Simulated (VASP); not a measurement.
# Ti3NO3 (a cell with a defect) in VASP: relaxation of cell and atoms with PBE

Aim: the relaxation of cell and atoms of Ti3NO3 (a cell with a defect) with PBE.

Everything below comes from runs of VASP 6.6.1. Logs are shortened: lines on timing, memory, paths and dates and some standing lists are left out, and cuts for length are marked.

## (1) Starting point

The cell holds a defect, 7 atoms: a = 4.240 Å, b = 4.240 Å, c = 4.240 Å, α = 90.00°, β = 90.00°, γ = 90.00°.

The cell was built by a generator and needn't be a form met in nature.

## (2) Relaxation of cell and atoms, PBE

The input, INCAR:

```
SYSTEM = Ti3NO3
ALGO = Normal
EDIFF = 1E-6
EDIFFG = -0.02
ENCUT = 600
GGA = PE
IBRION = 2
ISIF = 3
ISMEAR = 1
KPAR = 4
LASPH = .True.
LCHARG = .False.
LREAL = .False.
LWAVE = .False.
NELM = 60
NSW = 40
PREC = Accurate
SIGMA = 0.2
```

The input, KPOINTS:

```
k-points
0
Gamma
  10 10 10
  0 0 0
```

The input, POSCAR:

```
Ti3NO3
1.0
    4.2400000000      0.0000000000      0.0000000000
    0.0000000000      4.2400000000      0.0000000000
    0.0000000000      0.0000000000      4.2400000000
Ti N O
3 1 3
Direct
    0.0000000000      0.5000000000      0.5000000000
    0.5000000000      0.0000000000      0.5000000000
    0.5000000000      0.5000000000      0.0000000000
    0.5000000000      0.5000000000      0.5000000000
    0.5000000000      0.0000000000      0.0000000000
    0.0000000000      0.5000000000      0.0000000000
    0.0000000000      0.0000000000      0.5000000000
```

Potentials or basis: VASP PAW PBE potentials, release 64 (Ti_sv, N, O).

Launch:

```bash
> cat potpaw_PBE.64/Ti_sv/POTCAR potpaw_PBE.64/N/POTCAR potpaw_PBE.64/O/POTCAR > POTCAR
> mpirun -np 4 vasp_std > vasp.out
```

OUTCAR:

```text
SYSTEM = Ti3NO3
   EDIFF = 1E-6
   EDIFFG = -0.02
   ENCUT = 600
   GGA = PE
   IBRION = 2
   ISIF = 3
   ISMEAR = 1
   LASPH = .True.
   LREAL = .False.
   NELM = 60
   NSW = 40
   PREC = Accurate

 ion  position               nearest neighbor table
   1  0.000  0.500  0.500-   4 2.12   6 2.12   7 2.12   6 2.12   7 2.12   4 2.12
   2  0.500  0.000  0.500-   4 2.12   5 2.12   7 2.12   5 2.12   4 2.12   7 2.12
   3  0.500  0.500  0.000-   4 2.12   5 2.12   6 2.12   4 2.12   5 2.12   6 2.12
   4  0.500  0.500  0.500-   1 2.12   2 2.12   3 2.12   3 2.12   2 2.12   1 2.12
   5  0.500  0.000  0.000-   2 2.12   3 2.12   2 2.12   3 2.12
   6  0.000  0.500  0.000-   1 2.12   3 2.12   1 2.12   3 2.12
   7  0.000  0.000  0.500-   1 2.12   2 2.12   1 2.12   2 2.12

  LATTYP: Found a simple cubic cell.
 ALAT       =     4.2400000000

  Lattice vectors:

 A1 = (   4.2400000000,   0.0000000000,   0.0000000000)
 A2 = (   0.0000000000,   4.2400000000,   0.0000000000)
 A3 = (   0.0000000000,   0.0000000000,   4.2400000000)

Analysis of symmetry for initial positions (statically):
=====================================================================
 Subroutine PRICEL returns:
 Original cell was already a primitive cell.

 Routine SETGRP: Setting up the symmetry group for a
 simple cubic supercell.

 Subroutine GETGRP returns: Found 48 space group operations
 (whereof 48 operations were pure point group operations)
 out of a pool of 48 trial point group operations.

The static configuration has the point symmetry O_h .

Analysis of symmetry for dynamics (positions and initial velocities):
=====================================================================
 Subroutine PRICEL returns:
 Original cell was already a primitive cell.

 Routine SETGRP: Setting up the symmetry group for a
 simple cubic supercell.

 Subroutine GETGRP returns: Found 48 space group operations
 (whereof 48 operations were pure point group operations)
 out of a pool of 48 trial point group operations.

The dynamic configuration has the point symmetry O_h .

 Subroutine INISYM returns: Found 48 space group operations
 (whereof 48 operations are pure point group operations),
 and found     1 'primitive' translations

----------------------------------------------------------------------------------------

                                     Primitive cell

  volume of cell :      76.2250

  direct lattice vectors                    reciprocal lattice vectors
     4.240000000  0.000000000  0.000000000     0.235849057  0.000000000  0.000000000
     0.000000000  4.240000000  0.000000000     0.000000000  0.235849057  0.000000000
     0.000000000  0.000000000  4.240000000     0.000000000  0.000000000  0.235849057

  length of vectors
     4.240000000  4.240000000  4.240000000     0.235849057  0.235849057  0.235849057

  position of ions in fractional coordinates (direct lattice)
     0.000000000  0.500000000  0.500000000
     0.500000000  0.000000000  0.500000000
     0.500000000  0.500000000  0.000000000
     0.500000000  0.500000000  0.500000000
     0.500000000  0.000000000  0.000000000
     0.000000000  0.500000000  0.000000000
     0.000000000  0.000000000  0.500000000

  ion indices of the primitive-cell ions
   primitive index   ion index
                 1           1
                 2           2
                 3           3
                 4           4
                 5           5
                 6           6
                 7           7

----------------------------------------------------------------------------------------

 KPOINTS: k-points

Automatic generation of k-mesh.
 Grid dimensions read from file:
 generate k-points for:   10   10   10

 Generating k-lattice:

  Cartesian coordinates                     Fractional coordinates (reciprocal lattice)
     0.023584906  0.000000000  0.000000000     0.100000000  0.000000000  0.000000000
     0.000000000  0.023584906  0.000000000     0.000000000  0.100000000  0.000000000
     0.000000000  0.000000000  0.023584906     0.000000000  0.000000000  0.100000000

  Length of vectors
     0.023584906  0.023584906  0.023584906

  Shift w.r.t. Gamma in fractional coordinates (k-lattice)
     0.000000000  0.000000000  0.000000000

 Subroutine IBZKPT returns following result:
 ===========================================

 Found     56 irreducible k-points:

 Following reciprocal coordinates:
            Coordinates               Weight
  0.000000  0.000000  0.000000      1.000000
  0.100000  0.000000  0.000000      6.000000
  0.200000  0.000000  0.000000      6.000000
  0.300000  0.000000  0.000000      6.000000
  0.400000  0.000000  0.000000      6.000000
  0.500000  0.000000  0.000000      3.000000
[... 16 lines left out ...]
  0.200000  0.100000  0.100000     24.000000
  0.300000  0.100000  0.100000     24.000000
 [... further k-points ...]
   k-points           NKPTS =     56   k-points in BZ     NKDIM =     56   number of bands    NBANDS=     35
   number of dos      NEDOS =    301   number of ions     NIONS =      7
   total plane-waves  NPLWV =  46656
   dimension x,y,z NGX =    36 NGY =   36 NGZ =   36
   dimension x,y,z NGXF=    72 NGYF=   72 NGZF=   72
   ions per type =               3   1   3
   NGX,Y,Z   is equivalent  to a cutoff of  14.12, 14.12, 14.12 a.u.
   NGXF,Y,Z  is equivalent  to a cutoff of  28.23, 28.23, 28.23 a.u.
 SYSTEM =  Ti3NO3
   PREC   = accura    normal or accurate (medium, high low for compatibility)
   ISTART =      0    job   : 0-new  1-cont  2-samecut
   ICHARG =      2    charge: 1-file 2-atom 10-const
   ISPIN  =      1    spin polarized calculation?
   LNONCOLLINEAR =      F non collinear calculations
   LSORBIT =      F    spin-orbit coupling
   LASPH  =      T    aspherical Exc in radial PAW
   ENCUT  =  600.0 eV  44.10 Ry    6.64 a.u.   8.47  8.47  8.47*2*pi/ulx,y,z
   NELM   =     60;   NELMIN=  2; NELMDL= -5     # of ELM steps
   EDIFF  = 0.1E-05   stopping-criterion for ELM
   LREAL  =      F    real-space projection
   EDIFFG = -.2E-01   stopping-criterion for IOM
   NSW    =     40    number of steps for IOM
   IBRION =      2    ionic relax: 0-MD 1-quasi-New 2-CG
   NFREE  =      1    steps in history (QN), initial steepest desc. (CG)
   ISIF   =      3    stress and relaxation
   ISYM   =      2    0-nonsym 1-usesym 2-fastsym
   POTIM  = 0.5000    time-step for ionic-motion
   TEBEG  =    0.0;   TEEND  =   0.0 temperature during run
   PSTRESS=    0.0 pullay stress
   NELECT =      59.0000    total number of electrons
   NUPDOWN=      -1.0000    fix difference up-down
   EMIN   =  10.00;   EMAX   =-10.00  energy-range for DOS
   EFERMI =   0.00;   METHOD = LEGACY
   ISMEAR =     1;   SIGMA  =   0.20  broadening in eV -4-tet -1-fermi 0-gaus
   EFERMI_NEDOS =   21; number of points for ismear=-14 and -15
   IALGO  =     38    algorithm
   IMIX   =      4    mixing-type and parameters
     AMIX     =   0.40;   BMIX     =  1.00
     AMIX_MAG =   1.60;   BMIX_MAG =  1.00
  volume/ion in A,a.u.               =      10.89        73.48
  Fermi-wavevector in a.u.,A,eV,Ry     =   1.503118  2.840481 30.740496  2.259363
  Thomas-Fermi vector in A             =   2.614270
   LORBIT       =      0    0 simple, 1 ext, 2 COOP (PROOUT), +10 PAW based schemes
   GGA     = PE    functional components
   LHFCALC =     F    Hartree Fock is set to
   AEXX    =    0.0000 exact exchange contribution
   IVDW    =     0    specifies the selected vdW correction
   LEPSILON=     F    determine dielectric tensor
   LRPA    =     F    only Hartree local field effects (RPA)
 conjugate gradient relaxation of ions
 non-spin polarized calculation
 Methfessel and Paxton  Order N= 1 SIGMA  =   0.20
  energy-cutoff  :      600.00
  volume of cell :       76.23
 maximum number of plane-waves:      2562
 NGX is ok and might be reduce to    36
   NGX = 17   NGY = 17   NGZ = 17

--------------------------------------- Ionic step        1  -------------------------------------------

 number of electron      59.0000011 magnetization

 Free energy of the ion-electron system (eV)
  ---------------------------------------------------
  ext. energy  EPLUGINS =         0.00000000
  ---------------------------------------------------
  free energy    TOTEN  =       -64.51297536 eV

  energy without entropy =      -64.51067662  energy(sigma->0) =      -64.51220911

------------------------ aborting loop because EDIFF is reached ----------------------------------------

  FORCE on cell =-STRESS in cart. coord.  units (eV):
  Direction    XX          YY          ZZ          XY          YZ          ZX
  --------------------------------------------------------------------------------------
  -------------------------------------------------------------------------------------
  Total       -7.3249442     -7.3249442     -7.3249442      0.0000000     -0.0000000      0.0000000
  in kB     -153.9633426   -153.9633426   -153.9633426      0.0000000     -0.0000000      0.0000000
  external PRESSURE =    -153.9633426 kB  Pullay stress =       0.0000000 kB
[... 26 lines left out ...]
  energy  without entropy=      -64.5106766165  energy(sigma->0) =      -64.51220911

--------------------------------------- Ionic step        2  -------------------------------------------

 number of electron      58.9999993 magnetization

 E-fermi :  10.4744     XC(G=0): -12.5724

 val. band max:       10.4666358766   @ k =   0.4000   0.0000   0.0000
 cond. band min:      10.4818132817   @ k =   0.3000   0.3000   0.3000
 fundamental gap:      0.0151774051
 Fermi energy:        10.4743742485

 k-point     1 :       0.0000    0.0000    0.0000
  band No.  band energies     occupation
      1     -47.8007      2.00000
      2     -47.6191      2.00000
      3     -47.6191      2.00000
      4     -24.3542      2.00000
      5     -24.3542      2.00000
      6     -24.3542      2.00000
[... 941 lines left out ...]
  energy  without entropy=      -64.4192049680  energy(sigma->0) =      -64.42161265

--------------------------------------- Ionic step        3  -------------------------------------------

 number of electron      58.9999998 magnetization

 Free energy of the ion-electron system (eV)
  ---------------------------------------------------
  ext. energy  EPLUGINS =         0.00000000
  ---------------------------------------------------
  free energy    TOTEN  =       -64.79471305 eV

  energy without entropy =      -64.79145517  energy(sigma->0) =      -64.79362709

 E-fermi :   9.3540     XC(G=0): -12.1204

 val. band max:        9.3476224778   @ k =   0.4000   0.0000   0.0000
 cond. band min:       9.3595331948   @ k =   0.3000   0.3000   0.3000
 fundamental gap:      0.0119107170
 Fermi energy:         9.3539630081

 k-point     1 :       0.0000    0.0000    0.0000
  band No.  band energies     occupation
      1     -48.9934      2.00000
      2     -48.8662      2.00000
      3     -48.8662      2.00000
      4     -25.4504      2.00000
      5     -25.4504      2.00000
      6     -25.4504      2.00000
[... 937 lines left out ...]
  FREE ENERGIE OF THE ION-ELECTRON SYSTEM (eV)
  ---------------------------------------------------
  free  energy   TOTEN  =       -64.7947130492 eV

  energy  without entropy=      -64.7914551700  energy(sigma->0) =      -64.79362709

 reached required accuracy - stopping structural energy minimisation
```

It took 2.8 min on 4 MPI ranks of Intel Xeon Platinum 8488C (Sapphire Rapids), shared host; peak memory 0.32 GiB.

Results:

| Quantity | Value |
| --- | --- |
| Free energy | -64.7947 eV |
| Relaxed volume | 10.12 Å³/atom |
| Relaxed cell | a = 4.137 Å, b = 4.137 Å, c = 4.137 Å, α = 90.00°, β = 90.00°, γ = 90.00° |
| Space group after relaxing (to 0.05 Å) | Pm-3m (No. 221) |
| Energy gained by relaxing | 40.2 meV/atom |
| Ionic steps | 3 |
| Pressure after relaxing | -0.3 GPa |
| Band gap on the k mesh | none (metal or under the smearing width) |

The path:
```
step  energy change (eV)  largest force (eV/Å)  pressure (GPa)  volume (Å³)
   1              0.0000                0.0000          -15.40        76.23
   2              0.0902                0.0000           23.33        65.25
   3             -0.2817                0.0000           -0.30        70.83
```

Final structure:
```xyz
7
Lattice="4.1374 0.0000 0.0000 0.0000 4.1374 0.0000 0.0000 0.0000 4.1374" Properties=species:S:1:pos:R:3 pbc="T T T"
Ti    0.0000    2.0687    2.0687
Ti    2.0687    0.0000    2.0687
Ti    2.0687    2.0687    0.0000
N     2.0687    2.0687    2.0687
O     2.0687    0.0000    0.0000
O     0.0000    2.0687    0.0000
O     0.0000    0.0000    2.0687
```

Caveat: an odd number of electrons without spin polarisation forces a metal; a magnetic or distorted state may lie lower; semilocal functionals often make such compounds metallic where correlation or magnetic order opens a gap, which also shifts bond lengths.
